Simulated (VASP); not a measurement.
Level of theory: PBE GGA, VASP's PBE PAW potentials (set 64) (plane waves; VASP).

The input files of a VASP run:

**KPOINTS**
```
K-points
0
Gamma
1 1 1
0 0 0
```

POSCAR:
```
Pb33Te32
1
   13.1200611136     0.0000000000     0.0000000000
    0.0000000000    13.1200611136    -0.0000000000
   -0.0000000000    -0.0000000000    13.1200611136
Te Pb
32 33
Direct
  0.7567914458   0.2485293431   0.2481988866
  0.9851846989   0.4956241777   0.2457534482
  0.9853284053   0.2505953756   0.4921519663
  0.2419513769   0.2409931976   0.2432013967
  0.5062354272   0.5067824383   0.2372877241
  0.7491060649   0.7499681524   0.2482121925
  0.9939637935   0.9966788478   0.2461792007
  0.5008901715   0.2441411821   0.5000310690
  0.7600309488   0.4937212867   0.4935808588
  0.9936393005   0.7516775273   0.4872320043
  0.7502685895   0.2494328775   0.7494652092
  0.9952810949   0.4935727003   0.7484172193
  0.9926358868   0.2514253788   0.9918493917
  0.2474677906   0.7592481235   0.2460343558
  0.4931652078   0.9856462380   0.2490861838
  0.2388400123   0.5067677263   0.5069006768
  0.4952506894   0.7629892002   0.4935743388
  0.7514889705   0.9956882320   0.4912594681
  0.2492035897   0.2492482964   0.7565304264
  0.4948527779   0.4934398042   0.7572353471
  0.7485614056   0.7486667509   0.7479700373
  0.9953149280   0.9965097229   0.7477912098
  0.4944009166   0.2503690117   0.9843040311
  0.7486854527   0.4931551025   0.9937227987
  0.9923983517   0.7509046225   0.9919492354
  0.2509725991   0.9849212696   0.4918450180
  0.2497117669   0.7490198285   0.7487407819
  0.4923943597   0.9952817735   0.7513856660
  0.2485627831   0.4954372400   0.9862713315
  0.4902728823   0.7509081283   0.9938616003
  0.7483448711   0.9965942177   0.9938523377
  0.2485096559   0.9962185524   0.9926785819
  0.5039572763   0.9953646619   0.0036859373
  0.7561263650   0.2565720795   0.0050738071
  0.7573844922   0.0014992818   0.2538216135
  0.9972445293   0.9930710527   0.0030842121
  0.2456581907   0.2491232847   0.0084740020
  0.5117921877   0.5043383059   0.0073581476
  0.7609702589   0.7641926122   0.9977893567
  0.2470983528   0.0065965764   0.2448521869
  0.5407700644   0.2066366593   0.2066700765
  0.7461246129   0.5105895033   0.2472219926
  0.5117659870   0.0066442446   0.5154606326
  0.7418910538   0.2505047209   0.5142735197
  0.7602282376   0.9954076530   0.7606018853
  0.9993574805   0.4945910653   0.0043381907
  0.2614536024   0.7578985933   0.0025189650
  0.0097408213   0.2483731796   0.2494064395
  0.2091954361   0.5385410529   0.2076834848
  0.5132198554   0.7436850332   0.2501321231
  0.9991218432   0.9947882756   0.5069129007
  0.2084209025   0.2060908764   0.5419773818
  0.5422850693   0.5422864422   0.5425585362
  0.7546318649   0.7599262059   0.5025441162
  0.2550957319   0.9982507670   0.7570395742
  0.5134346141   0.2511891178   0.7424193608
  0.7563068240   0.5001267872   0.7575001116
  0.0030762330   0.7581698532   0.2637465119
  0.0074125530   0.5047994266   0.5156752311
  0.2461226179   0.7452997346   0.5133478695
  0.0032450335   0.2585040881   0.7594190161
  0.2476790650   0.5096203241   0.7436498908
  0.4998037134   0.7592531720   0.7574577152
  0.9979597034   0.7618089712   0.7656539821
  0.3715802112   0.3775610713   0.3714572350
```

INCAR:
```
SYSTEM = Pb33Te32
PREC = Normal
ENCUT = 400
EDIFF = 1E-5
NELM = 100
ALGO = Fast
LREAL = Auto
LASPH = .TRUE.
ISMEAR = 0
SIGMA = 0.05
GGA = PE
LMAXMIX = 4
LWAVE = .FALSE.
LCHARG = .FALSE.
NELMIN = 4
ISYM = 0
NELECT = 323.0
ISPIN = 2
NUPDOWN = 1
MAGMOM = 65*0.0154
LORBIT = 10
IBRION = 2
ISIF = 2
NSW = 120
EDIFFG = -0.03
```

POTCAR, in this order: Te Pb (PBE.64 set). Program: vasp_gam.

The run wrote:

**OSZICAR**
```
...
RMM:   3    -0.234167464827E+03   -0.13576E-02   -0.13863E-02   895   0.168E-01    0.158E-01
RMM:   4    -0.234167530281E+03   -0.65454E-04   -0.15878E-03   856   0.657E-02    0.870E-02
RMM:   5    -0.234167519195E+03    0.11086E-04   -0.39692E-04   824   0.339E-02    0.360E-02
RMM:   6    -0.234167529473E+03   -0.10278E-04   -0.12465E-04   815   0.176E-02    0.222E-02
RMM:   7    -0.234167530049E+03   -0.57587E-06   -0.15967E-05   475   0.712E-03
  46 F= -.23416753E+03 E0= -.23416753E+03  d E =-.105451E-01  mag=     1.0000
       N       E                     dE             d eps       ncg     rms          rms(c)
DAV:   1    -0.234166788843E+03    0.74063E-03   -0.43295E-01   816   0.103E+00    0.424E-01
RMM:   2    -0.234169191403E+03   -0.24026E-02   -0.27962E-02   784   0.261E-01    0.113E-01
RMM:   3    -0.234169736212E+03   -0.54481E-03   -0.55729E-03   895   0.106E-01    0.100E-01
RMM:   4    -0.234169762182E+03   -0.25971E-04   -0.64373E-04   858   0.416E-02    0.554E-02
RMM:   5    -0.234169756484E+03    0.56982E-05   -0.15776E-04   821   0.214E-02    0.226E-02
RMM:   6    -0.234169759640E+03   -0.31560E-05   -0.43023E-05   562   0.113E-02
  47 F= -.23416976E+03 E0= -.23416976E+03  d E =-.127747E-01  mag=     1.0000
       N       E                     dE             d eps       ncg     rms          rms(c)
DAV:   1    -0.234169480503E+03    0.27598E-03   -0.11412E+00   784   0.168E+00    0.612E-01
RMM:   2    -0.234175507328E+03   -0.60268E-02   -0.69594E-02   786   0.419E-01    0.168E-01
RMM:   3    -0.234176911316E+03   -0.14040E-02   -0.13973E-02   889   0.171E-01    0.169E-01
RMM:   4    -0.234176997159E+03   -0.85844E-04   -0.16593E-03   863   0.671E-02    0.974E-02
RMM:   5    -0.234176982563E+03    0.14596E-04   -0.40055E-04   820   0.346E-02    0.414E-02
RMM:   6    -0.234176992357E+03   -0.97946E-05   -0.12734E-04   841   0.186E-02    0.222E-02
RMM:   7    -0.234176993595E+03   -0.12376E-05   -0.20955E-05   491   0.819E-03
  48 F= -.23417699E+03 E0= -.23417699E+03  d E =-.723395E-02  mag=     1.0000
       N       E                     dE             d eps       ncg     rms          rms(c)
DAV:   1    -0.234172739455E+03    0.42529E-02   -0.81647E-01   800   0.142E+00    0.520E-01
RMM:   2    -0.234177080031E+03   -0.43406E-02   -0.49952E-02   786   0.354E-01    0.142E-01
RMM:   3    -0.234178087523E+03   -0.10075E-02   -0.10035E-02   889   0.144E-01    0.143E-01
RMM:   4    -0.234178149185E+03   -0.61663E-04   -0.11988E-03   867   0.569E-02    0.831E-02
RMM:   5    -0.234178137111E+03    0.12075E-04   -0.28701E-04   820   0.292E-02    0.355E-02
RMM:   6    -0.234178143521E+03   -0.64102E-05   -0.88706E-05   738   0.158E-02
  49 F= -.23417814E+03 E0= -.23417814E+03  d E =-.838388E-02  mag=     1.0000
       N       E                     dE             d eps       ncg     rms          rms(c)
DAV:   1    -0.234176410955E+03    0.17262E-02   -0.98727E-01   784   0.156E+00    0.514E-01
RMM:   2    -0.234181420384E+03   -0.50094E-02   -0.56775E-02   784   0.382E-01    0.145E-01
RMM:   3    -0.234182651216E+03   -0.12308E-02   -0.11944E-02   889   0.157E-01    0.164E-01
RMM:   4    -0.234182728651E+03   -0.77435E-04   -0.14298E-03   867   0.627E-02    0.953E-02
RMM:   5    -0.234182711580E+03    0.17071E-04   -0.35812E-04   822   0.324E-02    0.459E-02
RMM:   6    -0.234182719492E+03   -0.79121E-05   -0.11525E-04   805   0.183E-02    0.221E-02
RMM:   7    -0.234182721254E+03   -0.17614E-05   -0.20744E-05   489   0.814E-03
  50 F= -.23418272E+03 E0= -.23418272E+03  d E =-.457773E-02  mag=     1.0000
       N       E                     dE             d eps       ncg     rms          rms(c)
DAV:   1    -0.234177666457E+03    0.50530E-02   -0.10280E+00   800   0.159E+00    0.528E-01
RMM:   2    -0.234182907421E+03   -0.52410E-02   -0.59228E-02   784   0.390E-01    0.146E-01
RMM:   3    -0.234184185584E+03   -0.12782E-02   -0.12434E-02   889   0.161E-01    0.166E-01
RMM:   4    -0.234184265927E+03   -0.80343E-04   -0.14958E-03   874   0.638E-02    0.974E-02
RMM:   5    -0.234184244595E+03    0.21332E-04   -0.36535E-04   819   0.328E-02    0.476E-02
RMM:   6    -0.234184252126E+03   -0.75305E-05   -0.12284E-04   816   0.189E-02    0.221E-02
RMM:   7    -0.234184254019E+03   -0.18934E-05   -0.21783E-05   491   0.833E-03
  51 F= -.23418425E+03 E0= -.23418425E+03  d E =-.611050E-02  mag=     1.0000
       N       E                     dE             d eps       ncg     rms          rms(c)
DAV:   1    -0.234184847057E+03   -0.59493E-03   -0.70034E-01   800   0.131E+00    0.513E-01
RMM:   2    -0.234188563864E+03   -0.37168E-02   -0.43103E-02   784   0.328E-01    0.136E-01
RMM:   3    -0.234189463479E+03   -0.89961E-03   -0.90189E-03   889   0.134E-01    0.135E-01
RMM:   4    -0.234189511983E+03   -0.48503E-04   -0.10499E-03   866   0.530E-02    0.781E-02
RMM:   5    -0.234189499565E+03    0.12418E-04   -0.26461E-04   820   0.276E-02    0.320E-02
RMM:   6    -0.234189506904E+03   -0.73389E-05   -0.79145E-05   710   0.149E-02
  52 F= -.23418951E+03 E0= -.23418951E+03  d E =-.525288E-02  mag=     1.0000
       N       E                     dE             d eps       ncg     rms          rms(c)
DAV:   1    -0.234188620746E+03    0.87882E-03   -0.35722E-01   816   0.938E-01    0.366E-01
RMM:   2    -0.234190523496E+03   -0.19027E-02   -0.22175E-02   784   0.235E-01    0.993E-02
RMM:   3    -0.234190998035E+03   -0.47454E-03   -0.47301E-03   889   0.966E-02    0.981E-02
RMM:   4    -0.234191024885E+03   -0.26850E-04   -0.55094E-04   867   0.383E-02    0.573E-02
RMM:   5    -0.234191019950E+03    0.49353E-05   -0.13929E-04   808   0.200E-02    0.239E-02
RMM:   6    -0.234191023872E+03   -0.39225E-05   -0.38286E-05   548   0.108E-02
  53 F= -.23419102E+03 E0= -.23419102E+03  d E =-.676985E-02  mag=     1.0000
       N       E                     dE             d eps       ncg     rms          rms(c)
DAV:   1    -0.234190989477E+03    0.30473E-04   -0.77285E-01   784   0.138E+00    0.495E-01
RMM:   2    -0.234195041963E+03   -0.40525E-02   -0.46492E-02   784   0.342E-01    0.143E-01
RMM:   3    -0.234196020965E+03   -0.97900E-03   -0.96702E-03   889   0.140E-01    0.145E-01
RMM:   4    -0.234196080333E+03   -0.59367E-04   -0.11331E-03   874   0.552E-02    0.848E-02
RMM:   5    -0.234196069981E+03    0.10352E-04   -0.27952E-04   822   0.284E-02    0.358E-02
RMM:   6    -0.234196078729E+03   -0.87475E-05   -0.82704E-05   722   0.152E-02
  54 F= -.23419608E+03 E0= -.23419608E+03  d E =-.505486E-02  mag=     1.0000
       N       E                     dE             d eps       ncg     rms          rms(c)
DAV:   1    -0.234195155110E+03    0.91487E-03   -0.33921E-01   832   0.914E-01    0.331E-01
RMM:   2    -0.234196943337E+03   -0.17882E-02   -0.20603E-02   784   0.228E-01    0.958E-02
RMM:   3    -0.234197386311E+03   -0.44297E-03   -0.43556E-03   889   0.934E-02    0.972E-02
RMM:   4    -0.234197414308E+03   -0.27997E-04   -0.50965E-04   871   0.370E-02    0.571E-02
RMM:   5    -0.234197411346E+03    0.29618E-05   -0.12718E-04   804   0.191E-02    0.244E-02
RMM:   6    -0.234197415488E+03   -0.41422E-05   -0.33899E-05   525   0.103E-02
  55 F= -.23419742E+03 E0= -.23419742E+03  d E =-.639162E-02  mag=     1.0000
       N       E                     dE             d eps       ncg     rms          rms(c)
DAV:   1    -0.234194847365E+03    0.25640E-02   -0.10486E+00   784   0.161E+00    0.584E-01
RMM:   2    -0.234200303944E+03   -0.54566E-02   -0.61740E-02   784   0.395E-01    0.158E-01
RMM:   3    -0.234201587802E+03   -0.12839E-02   -0.12584E-02   889   0.162E-01    0.166E-01
RMM:   4    -0.234201657556E+03   -0.69754E-04   -0.15057E-03   859   0.642E-02    0.924E-02
RMM:   5    -0.234201645411E+03    0.12144E-04   -0.38433E-04   821   0.335E-02    0.393E-02
RMM:   6    -0.234201656894E+03   -0.11482E-04   -0.12020E-04   804   0.178E-02    0.239E-02
RMM:   7    -0.234201658136E+03   -0.12424E-05   -0.18291E-05   482   0.758E-03
  56 F= -.23420166E+03 E0= -.23420166E+03  d E =-.424265E-02  mag=     1.0000
```

OUTCAR:
```
------------------------ aborting loop because EDIFF is reached ----------------------------------------
  FORCE on cell =-STRESS in cart. coord.  units (eV):
  Direction    XX          YY          ZZ          XY          YZ          ZX
  --------------------------------------------------------------------------------------
  Total       24.9697437     34.3053908     28.6422317     -0.1336266     -0.1285062     -3.9763360
  in kB       17.7140184     24.3369068     20.3193524     -0.0947973     -0.0911648     -2.8208896
  external PRESSURE =      20.7900926 kB  Pullay stress =       0.0000000 kB
  volume of cell :     2258.43
      direct lattice vectors                 reciprocal lattice vectors
    13.120061114  0.000000000  0.000000000     0.076219157  0.000000000  0.000000000
     0.000000000 13.120061114  0.000000000     0.000000000  0.076219157  0.000000000
     0.000000000  0.000000000 13.120061114     0.000000000  0.000000000  0.076219157
  FREE ENERGIE OF THE ION-ELECTRON SYSTEM (eV)
  ---------------------------------------------------
  free  energy   TOTEN  =      -234.2016581361 eV

  energy  without entropy=     -234.2016581325  energy(sigma->0) =     -234.20165813

 total charge

# of ion       s       p       d       tot
------------------------------------------
    1        1.378   1.990   0.017   3.385
    2        1.379   1.987   0.018   3.385
    3        1.378   1.989   0.017   3.384
    4        1.378   1.992   0.016   3.386
    5        1.372   2.019   0.020   3.411
    6        1.381   1.980   0.018   3.379
    7        1.380   1.984   0.018   3.382
    8        1.378   1.994   0.016   3.388
    9        1.379   1.987   0.018   3.384
   10        1.381   1.981   0.019   3.380
   11        1.373   2.000   0.017   3.391
   12        1.379   1.988   0.019   3.385
   13        1.374   1.997   0.017   3.388
   14        1.386   1.967   0.018   3.371
   15        1.377   1.987   0.017   3.381
   16        1.373   2.018   0.020   3.411
   17        1.386   1.970   0.018   3.374
   18        1.380   1.986   0.019   3.385
   19        1.377   1.990   0.017   3.384
   20        1.379   1.987   0.017   3.382
   21        1.380   1.982   0.019   3.381
   22        1.381   1.985   0.019   3.385
   23        1.378   1.990   0.017   3.385
   24        1.379   1.987   0.019   3.385
   25        1.380   1.983   0.019   3.382
   26        1.379   1.986   0.017   3.382
   27        1.380   1.980   0.018   3.378
   28        1.381   1.982   0.019   3.382
   29        1.379   1.987   0.018   3.384
   30        1.380   1.982   0.019   3.381
   31        1.381   1.986   0.019   3.386
   32        1.383   1.980   0.019   3.382
   33        1.799   1.050   0.111   2.960
   34        1.797   1.020   0.104   2.922
   35        1.799   1.040   0.111   2.950
   36        1.798   1.040   0.105   2.943
   37        1.797   1.036   0.099   2.933
   38        1.795   1.077   0.103   2.976
   39        1.794   1.059   0.099   2.953
   40        1.803   1.027   0.104   2.934
   41        1.793   1.110   0.105   3.007
   42        1.796   1.084   0.104   2.984
   43        1.804   1.034   0.107   2.945
   44        1.798   1.034   0.104   2.936
   45        1.799   1.037   0.107   2.943
   46        1.796   1.058   0.105   2.959
   47        1.792   1.050   0.098   2.940
   48        1.797   1.040   0.101   2.938
   49        1.771   1.194   0.103   3.068
   50        1.794   1.055   0.097   2.947
   51        1.799   1.049   0.112   2.959
   52        1.794   1.109   0.104   3.007
   53        1.769   1.197   0.100   3.065
   54        1.792   1.056   0.098   2.947
   55        1.800   1.045   0.110   2.955
   56        1.798   1.031   0.104   2.933
   57        1.797   1.044   0.102   2.943
   58        1.791   1.055   0.100   2.946
   59        1.796   1.093   0.104   2.993
   60        1.795   1.056   0.097   2.948
   61        1.797   1.021   0.104   2.922
   62        1.795   1.070   0.104   2.969
   63        1.793   1.055   0.097   2.945
   64        1.794   1.062   0.099   2.956
   65        1.761   1.241   0.127   3.128
--------------------------------------------------
tot        103.324  98.831   4.004 206.159

 magnetization (x)

# of ion       s       p       d       tot
------------------------------------------
    1        0.002  -0.002   0.000   0.001
    2        0.000  -0.001   0.000  -0.000
    3        0.002  -0.002   0.000   0.000
    4        0.002  -0.001   0.000   0.001
    5        0.000  -0.000   0.000   0.000
    6        0.005   0.000   0.000   0.006
    7        0.001   0.007   0.000   0.008
    8        0.002  -0.000   0.000   0.002
    9        0.000  -0.000   0.000  -0.000
   10        0.004  -0.000   0.000   0.005
   11        0.002  -0.000   0.000   0.002
   12        0.000   0.001   0.000   0.001
   13        0.002  -0.001   0.000   0.001
   14        0.006  -0.000   0.000   0.006
   15        0.001   0.003   0.000   0.004
   16        0.000  -0.000   0.000  -0.000
...
```
(Selected blocks of OUTCAR.)

CONTCAR:
```
Pb33Te32
   1.00000000000000
    13.1200611136000003    0.0000000000000000    0.0000000000000000
     0.0000000000000000   13.1200611136000003    0.0000000000000000
     0.0000000000000000    0.0000000000000000   13.1200611136000003
  Te              Pb
    32    33
Direct
     0.7689622014879536    0.2252954925554276    0.2564013086040571
     0.0035990227471014    0.4993367669036205    0.2610457745007127
     0.9798889474573143    0.2253766029000374    0.4939235847230535
     0.2497079539249197    0.2244729513057143    0.2540346537031594
     0.5299046241278472    0.4799681854173228    0.2274295798709070
     0.7673061234011561    0.7456727078381572    0.2619656501991159
     0.9933360791699267    0.9933945225356983    0.2674493779488351
     0.4936076968621542    0.2210935866311886    0.4948550486566487
     0.7451470224898057    0.4881950603258398    0.4868531565588501
     0.9846281602984631    0.7481419590877419    0.4887679078092201
     0.7567252513845226    0.2331151889450377    0.7600356470085454
     0.9794558334800600    0.4857899608946494    0.7757595041419318
     0.9926341587342445    0.2347339488603224    0.9925153432931453
     0.2720486797719759    0.7443219008653696    0.2719457509925355
     0.4954874765425171    0.9948186907196040    0.2602783676721305
     0.2129938704506688    0.4815479279861507    0.5157585913286946
     0.4820058451404555    0.7434976049634189    0.4823038555610969
     0.7589727240874887    0.9946587791881792    0.4850172578432236
     0.2529616647625876    0.2268031373208595    0.7710257414913215
     0.4856864945740980    0.4874823949790761    0.7531393269774408
     0.7611422782425517    0.7467851312257165    0.7618854835162095
     0.9822054590415221    0.9936779322846925    0.7699811856095093
     0.4932440061565274    0.2245955958169197    0.9823848633646783
     0.7708432872874617    0.4843001590227722    0.9747450721869727
     0.9880904275440828    0.7532923908937332    0.9877468515989645
     0.2561417796702771    0.9969380536289488    0.4929744218872860
     0.2604686252596130    0.7450472514299812    0.7669046981963040
     0.4835089740002242    0.9952655413270097    0.7627044764694180
     0.2614302571972106    0.4994003761858255    0.9941574176361030
     0.4905398707087882    0.7467293958740872    0.9840922625229156
     0.7694962738055211    0.9948269630432477    0.9821803579654613
     0.2702178148904748    0.9935287532769963    0.9877563431903620
     0.5285442941022553    0.9963072080038137    0.0183278011835797
     0.7368520560419151    0.2545527842115747    0.0116168226993254
     0.7427003044649534    0.9956720757763774    0.2219158230960167
     0.0288390047140291    0.0062544532940165    0.0266678940972817
     0.2289941594082353    0.2685620492512558    0.0157199424297197
     0.5338633993142536    0.5197664026313132    0.9979325136828013
     0.7333062512457403    0.7700582601425489    0.0180848526215539
     0.2353885136457638    0.9878440206826716    0.2249367030593493
     0.5417912783774875    0.2429856309094179    0.2094306266319605
     0.7573046905598502    0.5202018724700710    0.2106280724696440
     0.5191649848568959    0.9862621130210245    0.5225691471140145
     0.7315430014891231    0.2571553528587635    0.5223457589613665
     0.7260066010306948    0.0033847854037226    0.7262524290829006
     0.0193757754231124    0.5259848310105164    0.0181339811356967
     0.2295677980350088    0.7690371204754493    0.0226919769688018
     0.0133721933738958    0.2679842722508739    0.2287969655921556
     0.2295979289727509    0.5250264243032585    0.2219999389876627
     0.5276951386927805    0.7690839712021511    0.2236788425767882
     0.0136789297969382    0.9970147445697880    0.5281988649067210
     0.2063320318628707    0.2460440090695747    0.5425689353878158
     0.5211455006235832    0.5221168755690567    0.5265085445958997
     0.7281640808205307    0.7703681673959664    0.5222802775473014
     0.2224571708003633    0.9971284384448833    0.7335886967136228
     0.5189443571330709    0.2558928110261321    0.7337937476718769
     0.7268124326057116    0.5193920525815234    0.7300649461054429
     0.0247607023532997    0.7691350318677311    0.2277484910670365
     0.9867795354666088    0.5228214241310829    0.5401790613791612
     0.2242144380430429    0.7707480475685129    0.5265319888598390
     0.0092497165483108    0.2560779596355464    0.7381755808070661
     0.2170673062120413    0.5178386875506469    0.7457633755495267
     0.5214029811477674    0.7710436407343593    0.7285807180638332
     0.0187900227713961    0.7693879238434420    0.7324346182759645
     0.3737655353662244    0.3822226438796097    0.3741931976494327
```

The cell is charged, with a uniform compensating background. The supercell is sampled at Γ alone, which is coarse: total energies, pressure and levels can be off, energies of defects by several tenths of an eV. The relaxed positions can be off too: the short and long Pb–Te bonds throughout the cell may owe to this sampling and shouldn't be read as the defect's effect alone.

The cell is a supercell with a defect, built from PbTe (rock salt): Pb_i, charge +1. The unpaired electron isn't bound at the interstitial: its spin is spread over the host's Pb atoms, with almost none on the added Pb (atom 65). The run thus describes an ionised interstitial with an electron in a host-like, delocalised state, not a localised +1 defect level.
